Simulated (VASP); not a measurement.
The cell holds one Bi2Te3 (tetradymite) monolayer, with vacuum along c. Ionisation potential and electron affinity count from the cell's own band edges, surface states included.

Consider the following.

```xyz
5
Lattice="4.3284 0.0000 0.0000 -2.1642 3.7485 0.0000 0.0000 0.0000 23.3722" Properties=species:S:1:pos:R:3 pbc="T T T"
Bi     0.0000     2.4990     9.6588
Bi     0.0000     0.0000    13.7134
Te     0.0000     0.0000     7.9518
Te     2.1642     1.2495    11.6861
Te     0.0000     2.4990    15.4204
```

Computed with LDA (Ceperley-Alder, Perdew-Zunger), VASP's LDA PAW potentials (set 64) (plane waves; VASP 6.6.1). Settings: 400 eV cut-off, 12×12×1 Γ-centred mesh, Gaussian smearing of 0.050 eV, potentials Bi_d Te.

The energy to cut it from the bulk, per area is roughly 19 meV/Å². Without spin-orbit coupling, which would narrow the gap strongly in this heavy-element sheet, the ionisation potential is 5.60 eV and the electron affinity is 4.67 eV.

The cell is a sheet with vacuum, built from Bi2Te3 (tetradymite).
